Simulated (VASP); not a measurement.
## ZrRe2 with r2SCAN: from relaxation to properties

Aim: relax ZrRe2, then compute properties on the relaxed cell. The steps: relaxing cell and atoms (r2SCAN), single point with fields (r2SCAN), bands along the symmetry lines (r2SCAN), density of states (r2SCAN), zone-centre phonons (r2SCAN), optical spectrum (r2SCAN), volume scan with r2SCAN and fit for r2SCAN. The start is a computed cell from the Materials Project.

Calculated with VASP 6.6.1; r2SCAN; plane waves and PAW (Zr_sv, Re).

### 1. The structure

Before any relaxation, the start is as follows. It takes space group P6_3/mmc (No. 194, hexagonal). Conventional cell: a = 5.285 Å, b = 5.285 Å, c = 8.657 Å, α = 90.00°, β = 90.00°, γ = 120.00°. Nearest to Zr lie 12 Re at 3.08 to 3.11 Å and 4 Zr at 3.23 to 3.27 Å. Nearest to Re lie 6 Re at 2.57 to 2.72 Å and 6 Zr at 3.08 to 3.11 Å. Re has 6 Re at 2.67 Å and 6 Zr at 3.10 Å nearest. Farther neighbours are not listed.

Coordinates:

```cif
data_structure
_symmetry_space_group_name_H-M 'P 1'
_symmetry_Int_Tables_number 1
_cell_length_a 5.2846
_cell_length_b 5.2846
_cell_length_c 8.6568
_cell_angle_alpha 90.000
_cell_angle_beta 90.000
_cell_angle_gamma 120.000
_cell_volume 209.37
loop_
_atom_site_label
_atom_site_type_symbol
_atom_site_fract_x
_atom_site_fract_y
_atom_site_fract_z
_atom_site_occupancy
Zr1 Zr 0.33333 0.66667 0.43865 1
Zr2 Zr 0.66667 0.33333 0.93865 1
Zr3 Zr 0.66667 0.33333 0.56135 1
Zr4 Zr 0.33333 0.66667 0.06135 1
Re5 Re 0.65713 0.82856 0.75000 1
Re6 Re 0.34287 0.17144 0.25000 1
Re7 Re 0.82856 0.17144 0.25000 1
Re8 Re 0.17144 0.34287 0.75000 1
Re9 Re 0.17144 0.82856 0.75000 1
Re10 Re 0.82856 0.65713 0.25000 1
Re11 Re 0.00000 0.00000 0.50000 1
Re12 Re 0.00000 0.00000 0.00000 1
```

### 2. Relaxing cell and atoms (r2SCAN)

The start need not lie at this functional's minimum. ISIF = 3 frees volume, shape and positions, and EDIFFG sets the threshold on forces and stress at which the search stops. r2SCAN adds the kinetic-energy density, costs more than a GGA and is run with LASPH.

Contents of INCAR:

```
SYSTEM = ZrRe2
PREC = Accurate
ENCUT = 400
EDIFF = 1E-06
NELM = 100
ISMEAR = 1
SIGMA = 0.2
LREAL = .FALSE.
ALGO = Normal
METAGGA = R2SCAN
LASPH = .TRUE.
NBANDS = 64
LORBIT = 11
LWAVE = .FALSE.
LCHARG = .FALSE.
KPAR = 8
IBRION = 2
NSW = 60
ISIF = 3
EDIFFG = -0.01
```

Contents of POSCAR:

```
ZrRe2
1.0
    5.2846419055      0.0000000000      0.0000000000
   -2.6423209528      4.5766341401      0.0000000000
    0.0000000000      0.0000000000      8.6568296300
Zr Re
4 8
Direct
    0.3333333300      0.6666666700      0.4386465800
    0.6666666700      0.3333333300      0.9386465800
    0.6666666700      0.3333333300      0.5613534200
    0.3333333300      0.6666666700      0.0613534200
    0.6571257900      0.8285628900      0.7500000000
    0.3428742100      0.1714371100      0.2500000000
    0.8285628900      0.1714371100      0.2500000000
    0.1714371100      0.3428742100      0.7500000000
    0.1714371100      0.8285628900      0.7500000000
    0.8285628900      0.6571257900      0.2500000000
    0.0000000000      0.0000000000      0.5000000000
    0.0000000000      0.0000000000      0.0000000000
```

Contents of KPOINTS:

```
Automatic mesh
0
Gamma
5 5 3
0 0 0
```

PAW data sets: Zr_sv and Re (PBE family, release 64).

The run is started by

```console
mpirun -np 8 vasp_std
```

The program printed:

```text
[banner, memory and clock lines left out]
running    8 mpi-ranks, on    1 nodes
 distrk:  each k-point on    1 cores,    8 groups
 distr:  one band on    1 cores,    1 groups

 POSCAR found type information on POSCAR ZrRe
 POSCAR found :  2 types and      12 ions
|                                                                             |
|           W    W    AA    RRRRR   N    N  II  N    N   GGGG   !!!           |
|           W    W   A  A   R    R  NN   N  II  NN   N  G    G  !!!           |
|           W    W  A    A  R    R  N N  N  II  N N  N  G       !!!           |
|           W WW W  AAAAAA  RRRRR   N  N N  II  N  N N  G  GGG   !            |
|           WW  WW  A    A  R   R   N   NN  II  N   NN  G    G                |
|           W    W  A    A  R    R  N    N  II  N    N   GGGG   !!!           |
|                                                                             |
|     For optimal performance we recommend to set                             |
|       NCORE = 2 up to number-of-cores-per-socket                            |
|     NCORE specifies how many cores store one orbital (NPAR=cpu/NCORE).      |
|     This setting can greatly improve the performance of VASP for DFT.       |
|     The default, NCORE=1 might be grossly inefficient on modern             |
|     multi-core architectures or massively parallel machines. Do your        |
|     Unfortunately you need to use the default for GW and RPA                |
|     calculations (for HF NCORE is supported but not extensively tested      |
|     yet).                                                                   |
|                                                                             |

|                                                                             |
|               ----> ADVICE to this user running VASP <----                  |
|                                                                             |
|     You enforced a specific xc type in the INCAR file but a different       |
|     [... a line on the potential file left out ...]
|     I HOPE YOU KNOW WHAT YOU ARE DOING!                                     |
|                                                                             |

 LDA part: xc-table for (None), standard interpolation
 POSCAR, INCAR and KPOINTS ok, starting setup
 FFT: planning ... GRIDC
 FFT: planning ... GRID_SOFT
 FFT: planning ... GRID
 WAVECAR not read
 entering main loop
       N       E                     dE             d eps       ncg     rms          rms(c)
DAV:   1     0.112366658096E+04    0.11237E+04   -0.37493E+04  2296   0.180E+03
DAV:   2    -0.274866050945E+03   -0.13985E+04   -0.13364E+04  2392   0.160E+03
DAV:   3    -0.488903556338E+03   -0.21404E+03   -0.19957E+03  2536   0.638E+02
DAV:   4    -0.530621694392E+03   -0.41718E+02   -0.39807E+02  2400   0.282E+02
DAV:   5    -0.542530599747E+03   -0.11909E+02   -0.11651E+02  2360   0.115E+02    0.766E+01
DAV:   6    -0.516132229119E+03    0.26398E+02   -0.37250E+01  2392   0.587E+01    0.297E+01
DAV:   7    -0.515883378527E+03    0.24885E+00   -0.15839E+01  2376   0.278E+01    0.117E+01
DAV:   8    -0.515611004010E+03    0.27237E+00   -0.51320E+00  2472   0.269E+01    0.330E+00
DAV:   9    -0.515705017972E+03   -0.94014E-01   -0.98673E-01  2472   0.902E+00    0.172E+00
DAV:  10    -0.515718833045E+03   -0.13815E-01   -0.23731E-01  2488   0.482E+00    0.922E-01
DAV:  11    -0.515723319614E+03   -0.44866E-02   -0.80020E-02  2400   0.323E+00    0.248E-01
DAV:  12    -0.515724805100E+03   -0.14855E-02   -0.20446E-02  2416   0.141E+00    0.166E-01
DAV:  13    -0.515725382059E+03   -0.57696E-03   -0.57511E-03  2552   0.610E-01    0.137E-01
DAV:  14    -0.515725482650E+03   -0.10059E-03   -0.16671E-03  2472   0.389E-01    0.543E-02
DAV:  15    -0.515725502695E+03   -0.20045E-04   -0.49358E-04  2344   0.180E-01    0.204E-02
DAV:  16    -0.515725517781E+03   -0.15087E-04   -0.14961E-04  1672   0.820E-02    0.966E-03
DAV:  17    -0.515725524917E+03   -0.71362E-05   -0.49260E-05  1400   0.533E-02    0.136E-02
DAV:  18    -0.515725526971E+03   -0.20539E-05   -0.16613E-05  1360   0.336E-02    0.403E-03
DAV:  19    -0.515725529075E+03   -0.21037E-05   -0.55544E-06  1320   0.311E-02    0.937E-03
DAV:  20    -0.515725530024E+03   -0.94938E-06   -0.23264E-06  1288   0.201E-02
   1 F= -.51572553E+03 E0= -.51573262E+03  d E =-.515726E+03
 curvature:   0.00 expect dE= 0.000E+00 dE for cont linesearch  0.000E+00
 trial: gam= 0.00000 g(F)=  0.635E-02 g(S)=  0.845E-01 ort = 0.000E+00 (trialstep = 0.100E+01)
 search vector abs. value=  0.908E-01
 bond charge predicted
       N       E                     dE             d eps       ncg     rms          rms(c)
DAV:   1    -0.515857537504E+03   -0.13201E+00   -0.29255E+01  1816   0.112E+02    0.119E+01
DAV:   2    -0.515742352864E+03    0.11518E+00   -0.17404E+00  2416   0.113E+01    0.443E+00
DAV:   3    -0.515620812971E+03    0.12154E+00   -0.36216E-01  2400   0.512E+00    0.113E+00
DAV:   4    -0.515627104138E+03   -0.62912E-02   -0.10195E-01  2544   0.209E+00    0.605E-01
DAV:   5    -0.515629921779E+03   -0.28176E-02   -0.13588E-02  2456   0.156E+00    0.427E-01
DAV:   6    -0.515631667140E+03   -0.17454E-02   -0.53518E-03  2528   0.744E-01    0.170E-01
DAV:   7    -0.515632678997E+03   -0.10119E-02   -0.32492E-03  2488   0.441E-01    0.444E-02
DAV:   8    -0.515632693932E+03   -0.14935E-04   -0.55842E-04  2512   0.228E-01    0.329E-02
DAV:   9    -0.515632698610E+03   -0.46773E-05   -0.67194E-05  2320   0.674E-02    0.265E-02
DAV:  10    -0.515632693331E+03    0.52783E-05   -0.14697E-05  1648   0.379E-02    0.125E-02
DAV:  11    -0.515632692006E+03    0.13251E-05   -0.31429E-06  1064   0.317E-02    0.105E-02
DAV:  12    -0.515632691563E+03    0.44310E-06   -0.11431E-06  1008   0.176E-02
   2 F= -.51563269E+03 E0= -.51564012E+03  d E =0.928385E-01
[...]
3 F= -.51573720E+03 E0= -.51574449E+03  d E =-.116746E-01
[...]
4 F= -.51574028E+03 E0= -.51574801E+03  d E =-.307741E-02
[...]
5 F= -.51574107E+03 E0= -.51574909E+03  d E =-.386698E-02
[...]
6 F= -.51574249E+03 E0= -.51575149E+03  d E =-.141740E-02
[...]
7 F= -.51574249E+03 E0= -.51575148E+03  d E =-.141980E-02
[...]
8 F= -.51574250E+03 E0= -.51575144E+03  d E =-.142395E-02
 curvature:  -0.74 expect dE=-0.842E-04 dE for cont linesearch -0.140E-05
 ZBRENT: accuracy reached
 trial: gam= 0.02224 g(F)=  0.336E-04 g(S)=  0.809E-04 ort = 0.102E-03 (trialstep = 0.936E+00)
 search vector abs. value=  0.122E-03
 bond charge predicted
       N       E                     dE             d eps       ncg     rms          rms(c)
DAV:   1    -0.515742541182E+03   -0.46134E-04   -0.19746E-02  1776   0.176E+00    0.131E-01
DAV:   2    -0.515742562753E+03   -0.21571E-04   -0.12475E-03  2280   0.349E-01    0.534E-02
DAV:   3    -0.515742553620E+03    0.91336E-05   -0.12261E-04  2400   0.121E-01    0.227E-02
DAV:   4    -0.515742552242E+03    0.13770E-05   -0.30847E-05  2184   0.706E-02    0.164E-02
DAV:   5    -0.515742552515E+03   -0.27301E-06   -0.24487E-06  1080   0.349E-02
   9 F= -.51574255E+03 E0= -.51575165E+03  d E =-.569649E-04
 trial-energy change:   -0.000057  1 .order   -0.000059   -0.000109   -0.000008
 step:   1.0106(harm=  1.0106)  dis= 0.00044  next Energy=  -515.742555 (dE=-0.590E-04)
 reached required accuracy - stopping structural energy minimisation
```

Wall time 5.2 min (8 MPI ranks of Intel Xeon 6975P-C (Granite Rapids), shared host); peak memory 2.8 GiB.

Lines that name or quote the potential files are left out of all logs, and their timing lines are given in words.

From OUTCAR (step 2):

```text
ion  position               nearest neighbor table
   1  0.333  0.667  0.439-   9 3.08   5 3.08   8 3.08  11 3.10  11 3.10  11 3.10  10 3.11  10 3.11
                             7 3.11   7 3.11   6 3.11   6 3.11   3 3.23   3 3.23   3 3.23   4 3.27
   2  0.667  0.333  0.939-   7 3.08   6 3.08  10 3.08  12 3.10  12 3.10  12 3.10   8 3.11   8 3.11
                             9 3.11   9 3.11   5 3.11   5 3.11   4 3.23   4 3.23   4 3.23   3 3.27
   3  0.667  0.333  0.561-   7 3.08   6 3.08  10 3.08  11 3.10  11 3.10  11 3.10   8 3.11   8 3.11
                             9 3.11   9 3.11   5 3.11   5 3.11   1 3.23   1 3.23   1 3.23   2 3.27
   4  0.333  0.667  0.061-   9 3.08   5 3.08   8 3.08  12 3.10  12 3.10  12 3.10  10 3.11  10 3.11
                             7 3.11   7 3.11   6 3.11   6 3.11   2 3.23   2 3.23   2 3.23   1 3.27
   5  0.657  0.829  0.750-   9 2.57   8 2.57  11 2.67  12 2.67   9 2.72   8 2.72   1 3.08   4 3.08
                             3 3.11   2 3.11   2 3.11   3 3.11
   6  0.343  0.171  0.250-   7 2.57  10 2.57  11 2.67  12 2.67   7 2.72  10 2.72   2 3.08   3 3.08
                             1 3.11   4 3.11   1 3.11   4 3.11
   7  0.829  0.171  0.250-   6 2.57  10 2.57  11 2.67  12 2.67   6 2.72  10 2.72   3 3.08   2 3.08
                             1 3.11   4 3.11   4 3.11   1 3.11
   8  0.171  0.343  0.750-   5 2.57   9 2.57  11 2.67  12 2.67   5 2.72   9 2.72   1 3.08   4 3.08
                             3 3.11   2 3.11   3 3.11   2 3.11
   9  0.171  0.829  0.750-   5 2.57   8 2.57  11 2.67  12 2.67   5 2.72   8 2.72   4 3.08   1 3.08
                             3 3.11   2 3.11   2 3.11   3 3.11
  10  0.829  0.657  0.250-   6 2.57   7 2.57  11 2.67  12 2.67   6 2.72   7 2.72   2 3.08   3 3.08
                             4 3.11   1 3.11   1 3.11   4 3.11
  11  0.000  0.000  0.500-   5 2.67   6 2.67   8 2.67  10 2.67   9 2.67   7 2.67   1 3.10   3 3.10
                             3 3.10   1 3.10   3 3.10   1 3.10
  12  0.000  0.000  0.000-   5 2.67   6 2.67   8 2.67  10 2.67   9 2.67   7 2.67   2 3.10   4 3.10
                             2 3.10   4 3.10   2 3.10   4 3.10

  LATTYP: Found a hexagonal cell.
 ALAT       =     5.2846419055
 C/A-ratio  =     1.6381109231

 Subroutine GETGRP returns: Found 24 space group operations
 (whereof 12 operations were pure point group operations)

The static configuration has the point symmetry D_3d.
 The point group associated with its full space group is D_6h.

 Found     10 irreducible k-points:

   k-points           NKPTS =     10   k-points in BZ     NKDIM =     10   number of bands    NBANDS=     64

   dimension x,y,z NGX =    36 NGY =   36 NGZ =   56
   dimension x,y,z NGXF=    72 NGYF=   72 NGZF=  112

   ENCUT  =  400.0 eV  29.40 Ry    5.42 a.u.   8.62  8.62 14.12*2*pi/ulx,y,z

   NELECT =     104.0000    total number of electrons

 k-points in reciprocal lattice and weights: Automatic mesh
   0.00000000  0.00000000  0.00000000       0.013
   0.20000000 -0.00000000  0.00000000       0.080
   0.40000000 -0.00000000  0.00000000       0.080
   0.20000000  0.20000000  0.00000000       0.080
   0.40000000  0.20000000  0.00000000       0.080
   0.00000000  0.00000000  0.33333333       0.027
   0.20000000 -0.00000000  0.33333333       0.160
   0.40000000 -0.00000000  0.33333333       0.160
   0.20000000  0.20000000  0.33333333       0.160
   0.40000000  0.20000000  0.33333333       0.160

 average (electrostatic) potential at core
       1 -80.4377       2 -80.4377       3 -80.4377       4 -80.4377       5 -44.2299
       6 -44.2299       7 -44.2299       8 -44.2299       9 -44.2299      10 -44.2299
      11 -44.1477      12 -44.1477

 E-fermi :   8.5965

 k-point     1 :       0.0000    0.0000    0.0000
  band No.  band energies     occupation
    ...
     44       7.5389      2.00000
     45       7.9034      2.00001
     46       7.9034      2.00001
     47       8.3988      2.04779
     48       8.4896      1.77737
     49       8.7088      0.19636
     50       8.7088      0.19635
     51       8.8914     -0.05758
     52       8.8914     -0.05758
     53       8.8987     -0.05435
    ...

 k-point     2 :       0.2000   -0.0000    0.0000
  band No.  band energies     occupation
    ...
     47       7.6866      2.00000
     48       7.8736      2.00000
     49       8.3223      2.06553
     50       8.4494      1.94353
     51       8.4901      1.77441
     52       8.7655     -0.00128
     53       8.9315     -0.03930
     54       8.9840     -0.01948
     55       9.0622     -0.00482
     56       9.0915     -0.00259
    ...

 k-point     3 :       0.4000   -0.0000    0.0000
  band No.  band energies     occupation
    ...
     47       6.7625      2.00000
     48       6.8464      2.00000
     49       7.0047      2.00000
     50       7.3451      2.00000
     51       8.3966      2.05024
     52       8.8840     -0.06068
     53       8.9144     -0.04710
     54       9.2651     -0.00002
     55       9.3475     -0.00000
     56       9.3543     -0.00000
    ...

  Total        0.1011505      0.1011505      0.0271474     -0.0000000     -0.0000000      0.0000000
  in kB        0.7800156      0.7800156      0.2093456     -0.0000000     -0.0000000      0.0000000
  external PRESSURE =       0.5897923 kB  Pullay stress =       0.0000000 kB

  energy-cutoff  :      400.00
  volume of cell :      207.77
      direct lattice vectors                 reciprocal lattice vectors
     5.267866974  0.000000000 -0.000000000     0.189830154  0.109598491  0.000000000
    -2.633933487  4.562106623 -0.000000000    -0.000000000  0.219196981  0.000000000
     0.000000000 -0.000000000  8.645202966     0.000000000  0.000000000  0.115671084

 POSITION                                       TOTAL-FORCE (eV/Angst)
 -----------------------------------------------------------------------------------
     -0.00000      3.04140      3.77247        -0.000000     -0.000000      0.003236
      2.63393      1.52070      8.09507        -0.000000     -0.000000      0.003236
      2.63393      1.52070      4.87273        -0.000000     -0.000000     -0.003236
     -0.00000      3.04140      0.55013        -0.000000     -0.000000     -0.003236
      1.27707      3.77872      6.48390        -0.002774     -0.001601      0.000000
      1.35687      0.78339      2.16130         0.002774      0.001601      0.000000
      3.91100      0.78339      2.16130        -0.002774      0.001601      0.000000
      0.00000      1.56678      6.48390        -0.000000      0.003203      0.000000
     -1.27707      3.77872      6.48390         0.002774     -0.001601      0.000000
      2.63393      2.99533      2.16130         0.000000     -0.003203      0.000000
      0.00000     -0.00000      4.32260        -0.000000     -0.000000      0.000000
      0.00000      0.00000      0.00000        -0.000000     -0.000000      0.000000
 -----------------------------------------------------------------------------------
    total drift:                                0.000031     -0.000018      0.000016

  FREE ENERGIE OF THE ION-ELECTRON SYSTEM (eV)
  ---------------------------------------------------
  free  energy   TOTEN  =      -515.7425525155 eV

  energy  without entropy=     -515.7698422122  energy(sigma->0) =     -515.75164908

 reached required accuracy - stopping structural energy minimisation

 total charge
# of ion       s       p       d       tot
------------------------------------------
    1        2.187   6.017   1.475   9.679
    2        2.187   6.017   1.475   9.679
    3        2.187   6.017   1.475   9.679
    4        2.187   6.017   1.475   9.679
    5        0.660   0.659   4.817   6.137
    6        0.660   0.659   4.817   6.137
    7        0.660   0.659   4.817   6.137
    8        0.660   0.659   4.817   6.137
    9        0.660   0.659   4.817   6.137
   10        0.660   0.659   4.817   6.137
   11        0.636   0.668   4.780   6.084
   12        0.636   0.668   4.780   6.084
--------------------------------------------------
tot         13.982  29.360  44.361  87.702

[... 3 further parts left out ...]
```

The k-mesh is coarse for a metal. The PAW data sets were made with PBE, which is usual practice but a small mismatch for other functionals. The data set Re keeps the semicore shell frozen, which is cheaper and a little less accurate. The run keeps the 24 symmetry operations of its start, so it cannot find a distortion of lower symmetry.

Step by step:

| step | energy less that of the first step (eV) | largest force (eV/Å) | pressure (GPa) | volume (Å³) |
| --- | --- | --- | --- | --- |
| 1 | 0.0000 | 0.1498 | -2.01 | 209.37 |
| 2 | 0.0928 | 0.1059 | 7.02 | 202.79 |
| 3 | -0.0117 | 0.1388 | 0.13 | 207.70 |
| 4 | -0.0148 | 0.0946 | 0.05 | 207.77 |
| 5 | -0.0155 | 0.0821 | -0.01 | 207.82 |
| 6 | -0.0170 | 0.0188 | -0.03 | 207.84 |
| 7 | -0.0170 | 0.0144 | -0.02 | 207.83 |
| 8 | -0.0170 | 0.0098 | -0.02 | 207.83 |
| 9 | -0.0170 | 0.0032 | 0.06 | 207.77 |

| conventional cell, symmetrised | before | after | change |
| --- | --- | --- | --- |
| a (Å) | 5.285 | 5.268 | -0.3 % |
| b (Å) | 5.285 | 5.268 | -0.3 % |
| c (Å) | 8.657 | 8.645 | -0.1 % |
| volume (Å³/atom) | 17.45 | 17.31 | -0.8 % |

The atoms that moved most (Å, as changes of fractional coordinates times the final cell):

| atom | dx | dy | dz | length |
| --- | --- | --- | --- | --- |
| Zr1 | 0.000 | 0.000 | -0.020 | 0.020 |
| Zr2 | 0.000 | 0.000 | -0.020 | 0.020 |
| Zr3 | 0.000 | 0.000 | 0.020 | 0.020 |
| Zr4 | 0.000 | 0.000 | 0.020 | 0.020 |

Final coordinates:

```cif
data_structure
_symmetry_space_group_name_H-M 'P 1'
_symmetry_Int_Tables_number 1
_cell_length_a 5.2679
_cell_length_b 5.2679
_cell_length_c 8.6452
_cell_angle_alpha 90.000
_cell_angle_beta 90.000
_cell_angle_gamma 120.000
_cell_volume 207.77
loop_
_atom_site_label
_atom_site_type_symbol
_atom_site_fract_x
_atom_site_fract_y
_atom_site_fract_z
_atom_site_occupancy
Zr1 Zr 0.33333 0.66667 0.43637 1
Zr2 Zr 0.66667 0.33333 0.93637 1
Zr3 Zr 0.66667 0.33333 0.56363 1
Zr4 Zr 0.33333 0.66667 0.06363 1
Re5 Re 0.65657 0.82828 0.75000 1
Re6 Re 0.34343 0.17172 0.25000 1
Re7 Re 0.82828 0.17172 0.25000 1
Re8 Re 0.17172 0.34343 0.75000 1
Re9 Re 0.17172 0.82828 0.75000 1
Re10 Re 0.82828 0.65657 0.25000 1
Re11 Re 0.00000 0.00000 0.50000 1
Re12 Re 0.00000 0.00000 0.00000 1
```

Numbers from this step:

```
electrons                       : 104
bands                           : 64
irreducible k-points            : 10
symmetry operations             : 24
free energy (TOTEN)             : -515.7426 eV
energy at zero smearing         : -515.7516 eV
Fermi energy                    : 8.597 eV
pressure                        : 0.05898 GPa
metallic                        : yes
SCF cycles over all ionic steps : 76
```

It ends with a largest force of 0.003 eV/Å and a pressure of 0.06 GPa.

(Part 1 of 8 ends here.)

[Lines on the potential files, build, host, timing and source positions are cut from VASP's logs without a mark.]

[Logs are printed without paths, hosts, clocks, repeated set-up lines and the standing remarks that a program may print on its own settings, such as how far it seeks lower states.]

[Hosts, paths, dates, database ids (printed as entryN), source tags and the programs' standing remarks are cut or masked in the printed files.]

[A measured line is paired with the nearest computed mode of its activity, which favours agreement.]

[In band tables of VASP the shares of atoms and orbitals are scaled to a sum of 1 inside the atoms' spheres.]
